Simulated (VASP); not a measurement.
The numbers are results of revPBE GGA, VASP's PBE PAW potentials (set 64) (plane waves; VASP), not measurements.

Input for VASP

File POSCAR:
```
TiSe2
1
    1.7879130036    -3.0967562344     0.0000000000
    1.7879130036     3.0967562344    -0.0000000000
    0.0000000000     0.0000000000     8.0349422971
Ti Se
1 2
Direct
  0.0000000000   0.0000000000   0.0000000000
  0.3333330000   0.6666670000   0.1927345020
  0.6666670000   0.3333330000   0.8072654980
```

File KPOINTS:
```
Automatic mesh
0
Gamma
11 11 5
0 0 0
```

### INCAR
```
ALGO=Normal
EDIFF=1E-7
ENCUT=520
GGA=RE
ISIF=2
ISMEAR=-5
LASPH=.TRUE.
LCHARG=.TRUE.
LEFG=.TRUE.
LMAXMIX=4
LORBIT=11
LREAL=.FALSE.
LWAVE=.FALSE.
NEDOS=601
NELM=100
PREC=Accurate
SYSTEM=TiSe2
```

POTCAR, in this order: Ti_sv Se (PBE.64 set). Program: vasp_std.

Without a dispersion term in the relaxation, distances and binding between the weakly bound layers, chains or molecules are unreliable, and so is what depends on them.

### Question
Estimate the energy per atom (σ→0), band gap (on the k-mesh).

### Answer

```
Property                                                    Result
------------------------  ----------------------------------------
energy per atom (σ→0)                               -5.784 eV/atom
band gap (on the k-mesh)  none (metal, semimetal or under 0.01 eV)
```

**OSZICAR**
```
...
DAV:  13    -0.173534287089E+02    0.67689E-05   -0.23763E-04  2376   0.117E-01    0.283E-02
DAV:  14    -0.173533594464E+02    0.69262E-04   -0.19814E-04  3136   0.765E-02    0.910E-03
DAV:  15    -0.173533609593E+02   -0.15129E-05   -0.10015E-05  2240   0.329E-02    0.777E-03
DAV:  16    -0.173533677901E+02   -0.68308E-05   -0.12294E-06  2768   0.896E-03    0.323E-03
DAV:  17    -0.173533697024E+02   -0.19123E-05   -0.23177E-07  1848   0.396E-03    0.152E-03
DAV:  18    -0.173533721273E+02   -0.24249E-05   -0.11873E-07  1384   0.237E-03    0.276E-04
DAV:  19    -0.173533721473E+02   -0.19954E-07   -0.14661E-08  1184   0.955E-04
   1 F= -.17353372E+02 E0= -.17353372E+02  d E =0.000000E+00
```

The compound is TiSe2 in the 1T layered structure. It was relaxed first, which changed the volume by +36 %.
